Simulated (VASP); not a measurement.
Consider the following.

```
CELL_PARAMETERS angstrom
      4.00390     0.00000     0.00000
      0.00000     4.00390     0.00000
      0.00000     0.00000     4.00390
ATOMIC_POSITIONS crystal
  Ba 0.00000 0.00000 0.00000
  Ti 0.50000 0.50000 0.50000
  O  0.50000 0.00000 0.50000
  O  0.00000 0.50000 0.50000
  O  0.50000 0.50000 0.00000
```

Level of theory: MS2 meta-GGA, VASP's PBE PAW potentials (set 64) (plane waves; VASP). Numerical set-up: 520 eV cut-off, 6×6×6 Γ-centred mesh, tetrahedra with Blöchl corrections, potentials Ba_sv Ti_sv O.

Unless said otherwise, spin-orbit coupling is left out, though it shifts the bands of the heavy elements here.

### Question
Tabulate the total density of states (states/eV per cell) against energy (eV; zero at the valence-band maximum or, without a gap, the Fermi level).

### Answer

```
E (eV)  DOS (states/eV)
------  ---------------
-9.91              6.77
-9.55              0.00
-9.07              0.00
-8.71              0.00
-8.35              0.00
-7.87              0.00
-7.51              0.00
-7.15              0.00
-6.79              0.00
-6.31              0.00
-5.95              0.00
-5.59              0.00
-5.11              0.00
-4.75              0.00
-4.39              0.84
-3.91              2.68
-3.55              5.56
-3.19              3.09
-2.71              7.58
-2.35              5.06
-1.99              3.17
-1.63              3.66
-1.15              3.59
-0.79              7.54
-0.43              3.79
0.05               0.09
0.41               0.00
0.77               0.00
1.25               0.00
1.61               0.00
1.97               0.00
2.45               0.85
2.81               1.90
3.17               2.08
3.53               3.94
4.01               4.23
4.37               1.86
4.73               1.19
5.21               1.18
5.57               0.78
```
Within 2 eV below the valence-band maximum the largest weight inside VASP's projection spheres is O p.

The compound is BaTiO3 in the cubic perovskite structure, the ideal cubic form; the compound distorts at low or room temperature. It was relaxed first.
